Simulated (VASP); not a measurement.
These are rev-vdW-DF2, VASP's PBE PAW potentials (set 64) (plane waves; VASP) values and carry that method's errors.

VASP input:

KPOINTS:
```
Automatic mesh
0
Gamma
7 7 10
0 0 0
```

File POSCAR:
```
IrO2
1
    4.4203842181     0.0000000000     0.0000000000
    0.0000000000     4.4203842181     0.0000000000
    0.0000000000     0.0000000000     3.1234641364
Ir O
2 4
Direct
  0.0000000000   0.0000000000   0.0000000000
  0.5000000000   0.5000000000   0.5000000000
  0.3087107966   0.3087107966   0.0000000000
  0.8087107966   0.1912892034   0.5000000000
  0.1912892034   0.8087107966   0.5000000000
  0.6912892034   0.6912892034   0.0000000000
```

### INCAR
```
# general
SYSTEM   = IrO2
PREC     = Accurate
ENCUT    = 520
LREAL    = .False.
LASPH    = .True.

# electronic loop
EDIFF    = 1E-7
NELM     = 100
ALGO     = Normal
LMAXMIX  = 6

# smearing
ISMEAR   = 1
SIGMA    = 0.1

# functional
GGA      = MK
LUSE_VDW = .True.
AGGAC    = 0.0
PARAM1   = 0.1234568
PARAM2   = 0.7114
ZAB_VDW  = -1.8867

# ions
IBRION   = 2
NSW      = 30
ISIF     = 4
EDIFFG   = -0.01

# output
LWAVE    = .False.
LCHARG   = .False.
```

POTCAR, in this order: Ir O (PBE.64 set). Program: vasp_std.

Output of the run:

OSZICAR:
```
       N       E                     dE             d eps       ncg     rms          rms(c)
DAV:   1     0.499339217828E+03    0.49934E+03   -0.21852E+04  3000   0.169E+03
DAV:   2     0.223389200083E+02   -0.47700E+03   -0.46755E+03  3051   0.485E+02
DAV:   3    -0.382377616159E+02   -0.60577E+02   -0.59141E+02  4541   0.167E+02
DAV:   4    -0.405155702619E+02   -0.22778E+01   -0.22541E+01  3720   0.322E+01
DAV:   5    -0.405755613979E+02   -0.59991E-01   -0.59928E-01  3979   0.541E+00    0.561E+01
DAV:   6    -0.332884797192E+02    0.72871E+01   -0.49005E+01  4520   0.631E+01    0.247E+01
DAV:   7    -0.327647709016E+02    0.52371E+00   -0.53375E+00  4544   0.278E+01    0.165E+01
DAV:   8    -0.326405867865E+02    0.12418E+00   -0.46250E-01  4754   0.785E+00    0.692E-01
DAV:   9    -0.326381127796E+02    0.24740E-02   -0.30316E-02  3603   0.125E+00    0.307E-01
DAV:  10    -0.326374176133E+02    0.69517E-03   -0.40953E-03  3934   0.810E-01    0.134E-01
DAV:  11    -0.326373909966E+02    0.26617E-04   -0.80566E-04  4581   0.254E-01    0.425E-02
DAV:  12    -0.326373732631E+02    0.17734E-04   -0.96046E-05  4728   0.102E-01    0.113E-02
DAV:  13    -0.326373739428E+02   -0.67967E-06   -0.57005E-06  3374   0.194E-02    0.407E-03
DAV:  14    -0.326373737610E+02    0.18174E-06   -0.16038E-07  2774   0.462E-03    0.561E-04
DAV:  15    -0.326373737649E+02   -0.38376E-08   -0.38852E-08  2011   0.177E-03
   1 F= -.32637374E+02 E0= -.32637513E+02  d E =-.326374E+02
       N       E                     dE             d eps       ncg     rms          rms(c)
DAV:   1    -0.326745619369E+02   -0.37188E-01   -0.41190E+00  3000   0.159E+01    0.190E+00
DAV:   2    -0.326510636403E+02    0.23498E-01   -0.12824E-01  4058   0.329E+00    0.115E+00
DAV:   3    -0.326375275339E+02    0.13536E-01   -0.23072E-02  3995   0.125E+00    0.306E-01
DAV:   4    -0.326373760704E+02    0.15146E-03   -0.40812E-03  3509   0.489E-01    0.837E-02
DAV:   5    -0.326373467861E+02    0.29284E-04   -0.21038E-04  3820   0.132E-01    0.254E-02
DAV:   6    -0.326373461529E+02    0.63320E-06   -0.25142E-05  3617   0.386E-02    0.113E-02
DAV:   7    -0.326373465429E+02   -0.38994E-06   -0.12809E-06  3738   0.983E-03    0.370E-03
DAV:   8    -0.326373466320E+02   -0.89107E-07   -0.14844E-07  1890   0.360E-03
   2 F= -.32637347E+02 E0= -.32637081E+02  d E =0.271329E-04
       N       E                     dE             d eps       ncg     rms          rms(c)
DAV:   1    -0.326546769492E+02   -0.17330E-01   -0.10309E+00  3000   0.797E+00    0.943E-01
DAV:   2    -0.326489346244E+02    0.57423E-02   -0.32007E-02  4044   0.166E+00    0.574E-01
DAV:   3    -0.326455906034E+02    0.33440E-02   -0.56139E-03  3981   0.611E-01    0.158E-01
DAV:   4    -0.326455306885E+02    0.59915E-04   -0.10032E-03  3659   0.246E-01    0.447E-02
DAV:   5    -0.326455231534E+02    0.75351E-05   -0.53175E-05  3893   0.716E-02    0.158E-02
DAV:   6    -0.326455224961E+02    0.65730E-06   -0.56594E-06  3775   0.188E-02    0.584E-03
DAV:   7    -0.326455226119E+02   -0.11581E-06   -0.34031E-07  2784   0.512E-03    0.248E-03
DAV:   8    -0.326455226377E+02   -0.25778E-07   -0.40918E-08  1755   0.187E-03
   3 F= -.32645523E+02 E0= -.32645453E+02  d E =-.814887E-02
       N       E                     dE             d eps       ncg     rms          rms(c)
DAV:   1    -0.326501401049E+02   -0.46175E-02   -0.16624E+00  3000   0.101E+01    0.542E-01
DAV:   2    -0.326502060065E+02   -0.65902E-04   -0.33906E-02  3976   0.167E+00    0.359E-01
DAV:   3    -0.326494053121E+02    0.80069E-03   -0.99687E-04  4053   0.247E-01    0.190E-01
DAV:   4    -0.326492307200E+02    0.17459E-03   -0.30563E-04  3847   0.134E-01    0.367E-02
DAV:   5    -0.326492303947E+02    0.32534E-06   -0.21238E-05  3746   0.442E-02    0.178E-02
DAV:   6    -0.326492305551E+02   -0.16040E-06   -0.16033E-06  3946   0.128E-02    0.636E-03
DAV:   7    -0.326492306074E+02   -0.52260E-07   -0.20784E-07  1742   0.372E-03
   4 F= -.32649231E+02 E0= -.32649172E+02  d E =-.370797E-02
```

OUTCAR:
```
------------------------ aborting loop because EDIFF is reached ----------------------------------------
  FORCE on cell =-STRESS in cart. coord.  units (eV):
  Direction    XX          YY          ZZ          XY          YZ          ZX
  --------------------------------------------------------------------------------------
  Total        7.5448098      7.5448098      7.5118862      0.0000000      0.0000000      0.0000000
  in kB      198.0625277    198.0625277    197.1982324      0.0000000      0.0000000      0.0000000
  external PRESSURE =     197.7744292 kB  Pullay stress =       0.0000000 kB
  volume of cell :       61.03
      direct lattice vectors                 reciprocal lattice vectors
     4.397164301 -0.000000000  0.000000000     0.227419294  0.000000000  0.000000000
    -0.000000000  4.397164301  0.000000000     0.000000000  0.227419294  0.000000000
     0.000000000  0.000000000  3.156539122     0.000000000  0.000000000  0.316802663
  FREE ENERGIE OF THE ION-ELECTRON SYSTEM (eV)
  ---------------------------------------------------
  free  energy   TOTEN  =       -32.6492306074 eV

  energy  without entropy=      -32.6490541532  energy(sigma->0) =      -32.64917179

 reached required accuracy - stopping structural energy minimisation
```
(Selected blocks of OUTCAR.)

**CONTCAR**
```
IrO2
   1.00000000000000
     4.3971643007228529   -0.0000000000000000    0.0000000000000000
    -0.0000000000000000    4.3971643007228529    0.0000000000000000
     0.0000000000000000    0.0000000000000000    3.1565391220981383
  Ir              O
     2     4
Direct
     0.0000000000000000    0.0000000000000000    1.0000000000000000
     0.5000000000000000    0.5000000000000000    0.5000000000000000
     0.3098060705358481    0.3098060705358481    0.0000000000000000
     0.8098060705358481    0.1901939294641519    0.5000000000000000
     0.1901939294641519    0.8098060705358481    0.5000000000000000
     0.6901939294641519    0.6901939294641519    1.0000000000000000
```

The compound is IrO2 in the rutile structure. This cell is one point of a volume scan, at 0.94 of the reference volume. Symmetry was kept, so distortions that lower it aren't found.
